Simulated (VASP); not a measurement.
Level of theory: PBE GGA, VASP's PBE PAW potentials (set 64) (plane waves; VASP).

Input for VASP

File KPOINTS:
```
Automatic mesh
0
G
16 16 16
0 0 0
```

File POSCAR:
```
Fe
1
   -1.4206770000     1.4008470000     1.4736410000
    1.4206770000    -1.4008470000     1.4736410000
    1.4206770000     1.4008470000    -1.4736410000
Fe
1
Direct
  0.0000000000   0.0000000000   0.0000000000
```

### INCAR
```
SYSTEM=Fe
PREC=Accurate; ENCUT=400; LREAL=.FALSE.
LASPH=.TRUE.
EDIFF=1E-6; NELM=100; ALGO=Normal
IMIX=1; AMIX=0.6; BMIX=0.0001
LMAXMIX=4
ISMEAR=1; SIGMA=0.1
GGA=PE
ISPIN=2; MAGMOM=2.5
ISIF=2
LWAVE=.FALSE.; LCHARG=.FALSE.; LORBIT=10
```

POTCAR, in this order: Fe (PBE.64 set). Program: vasp_std.

The resulting files:

OSZICAR:
```
       N       E                     dE             d eps       ncg     rms          rms(c)
DAV:   1     0.116898749862E+02    0.11690E+02   -0.35096E+03 23710   0.876E+02
DAV:   2    -0.900428030360E+01   -0.20694E+02   -0.19300E+02 22554   0.115E+02
DAV:   3    -0.923874331989E+01   -0.23446E+00   -0.23335E+00 25042   0.167E+01
DAV:   4    -0.923985497952E+01   -0.11117E-02   -0.11116E-02 24789   0.108E+00
DAV:   5    -0.923986570595E+01   -0.10726E-04   -0.10726E-04 24346   0.949E-02    0.110E+01
DAV:   6    -0.965927676727E+01   -0.41941E+00   -0.38263E+01 23568   0.952E+01    0.147E+01
DAV:   7    -0.101163314059E+02   -0.45705E+00   -0.52490E+01 23638   0.101E+02    0.259E+01
DAV:   8    -0.101041938445E+02    0.12138E-01   -0.55940E+01 23412   0.117E+02    0.430E+01
DAV:   9    -0.106133042372E+02   -0.50911E+00   -0.71088E+01 23970   0.114E+02    0.690E+01
DAV:  10    -0.101575677639E+02    0.45574E+00   -0.73751E+01 23661   0.134E+02    0.104E+02
DAV:  11    -0.101660386300E+02   -0.84709E-02   -0.94630E+01 24502   0.125E+02    0.154E+02
DAV:  12    -0.761407759467E+01    0.25520E+01   -0.95184E+01 23890   0.148E+02    0.222E+02
DAV:  13    -0.401954152505E+01    0.35945E+01   -0.12098E+02 24488   0.124E+02    0.318E+02
DAV:  14     0.706046141756E+01    0.11080E+02   -0.13636E+02 24774   0.166E+02    0.447E+02
DAV:  15     0.712152019621E+01    0.61059E-01   -0.18950E+02 25111   0.139E+02    0.630E+02
DAV:  16     0.324904360554E+02    0.25369E+02   -0.19807E+02 25675   0.196E+02    0.858E+02
DAV:  17     0.539748689800E+02    0.21484E+02   -0.28938E+02 23648   0.186E+02    0.118E+03
DAV:  18     0.732242180114E+02    0.19249E+02   -0.33782E+02 23603   0.305E+02    0.159E+03
DAV:  19     0.128589465970E+03    0.55365E+02   -0.31887E+02 23179   0.203E+02    0.215E+03
DAV:  20     0.200031836073E+03    0.71442E+02   -0.26222E+02 23202   0.287E+02    0.292E+03
DAV:  21     0.224420394539E+03    0.24389E+02   -0.17426E+02 23041   0.230E+02    0.395E+03
DAV:  22     0.299252681933E+03    0.74832E+02   -0.24550E+02 27463   0.212E+02    0.548E+03
DAV:  23     0.432092262782E+03    0.13284E+03   -0.17478E+02 22805   0.199E+02    0.765E+03
DAV:  24     0.537582197991E+03    0.10549E+03   -0.34377E+02 23528   0.287E+02    0.107E+04
DAV:  25     0.691280305583E+03    0.15370E+03   -0.27484E+02 22981   0.247E+02    0.149E+04
DAV:  26     0.930996913601E+03    0.23972E+03   -0.55510E+02 27509   0.348E+02    0.209E+04
DAV:  27     0.132971422114E+04    0.39872E+03   -0.44982E+02 23516   0.318E+02    0.292E+04
DAV:  28     0.184835254764E+04    0.51864E+03   -0.69899E+02 27038   0.328E+02    0.409E+04
```

stdout:
```
...
DAV:   5    -0.923986570595E+01   -0.10726E-04   -0.10726E-04 24346   0.949E-02    0.110E+01
DAV:   6    -0.965927676727E+01   -0.41941E+00   -0.38263E+01 23568   0.952E+01    0.147E+01
DAV:   7    -0.101163314059E+02   -0.45705E+00   -0.52490E+01 23638   0.101E+02    0.259E+01
DAV:   8    -0.101041938445E+02    0.12138E-01   -0.55940E+01 23412   0.117E+02    0.430E+01
DAV:   9    -0.106133042372E+02   -0.50911E+00   -0.71088E+01 23970   0.114E+02    0.690E+01
DAV:  10    -0.101575677639E+02    0.45574E+00   -0.73751E+01 23661   0.134E+02    0.104E+02
DAV:  11    -0.101660386300E+02   -0.84709E-02   -0.94630E+01 24502   0.125E+02    0.154E+02
DAV:  12    -0.761407759467E+01    0.25520E+01   -0.95184E+01 23890   0.148E+02    0.222E+02
DAV:  13    -0.401954152505E+01    0.35945E+01   -0.12098E+02 24488   0.124E+02    0.318E+02
DAV:  14     0.706046141756E+01    0.11080E+02   -0.13636E+02 24774   0.166E+02    0.447E+02
DAV:  15     0.712152019621E+01    0.61059E-01   -0.18950E+02 25111   0.139E+02    0.630E+02
DAV:  16     0.324904360554E+02    0.25369E+02   -0.19807E+02 25675   0.196E+02    0.858E+02
DAV:  17     0.539748689800E+02    0.21484E+02   -0.28938E+02 23648   0.186E+02    0.118E+03
DAV:  18     0.732242180114E+02    0.19249E+02   -0.33782E+02 23603   0.305E+02    0.159E+03
DAV:  19     0.128589465970E+03    0.55365E+02   -0.31887E+02 23179   0.203E+02    0.215E+03
DAV:  20     0.200031836073E+03    0.71442E+02   -0.26222E+02 23202   0.287E+02    0.292E+03
DAV:  21     0.224420394539E+03    0.24389E+02   -0.17426E+02 23041   0.230E+02    0.395E+03
DAV:  22     0.299252681933E+03    0.74832E+02   -0.24550E+02 27463   0.212E+02    0.548E+03
DAV:  23     0.432092262782E+03    0.13284E+03   -0.17478E+02 22805   0.199E+02    0.765E+03
DAV:  24     0.537582197991E+03    0.10549E+03   -0.34377E+02 23528   0.287E+02    0.107E+04
DAV:  25     0.691280305583E+03    0.15370E+03   -0.27484E+02 22981   0.247E+02    0.149E+04
DAV:  26     0.930996913601E+03    0.23972E+03   -0.55510E+02 27509   0.348E+02    0.209E+04
DAV:  27     0.132971422114E+04    0.39872E+03   -0.44982E+02 23516   0.318E+02    0.292E+04
DAV:  28     0.184835254764E+04    0.51864E+03   -0.69899E+02 27038   0.328E+02    0.409E+04

 -----------------------------------------------------------------------------
|                     _     ____    _    _    _____     _                     |
|                    | |   |  _ \  | |  | |  / ____|   | |                    |
|                    | |   | |_) | | |  | | | |  __    | |                    |
|                    |_|   |  _ <  | |  | | | | |_ |   |_|                    |
|                     _    | |_) | | |__| | | |__| |    _                     |
|                    (_)   |____/   \____/   \_____|   (_)                    |
|                                                                             |
|                                                                             |
|      internal error in RAD_INT: RHOPS /= RHOAE                              |
|                                                                             |
|     If you are not a developer, you should not encounter this problem.      |
|     Please submit a bug report.                                             |
|                                                                             |
 -----------------------------------------------------------------------------
```

VASP stops with an error: internal error in RAD_INT: RHOPS /= RHOAE If you are not a developer, you should not encounter this problem. Please submit a bug report.

The crystal is bcc Fe with its cell strained to body-centred orthorhombic (Immm). The cell was not relaxed at this level. The run is one of a series of settings (AMIX = 0.6, BMIX = 0.0001, IMIX = 1 against the base run), some of them coarse on purpose.
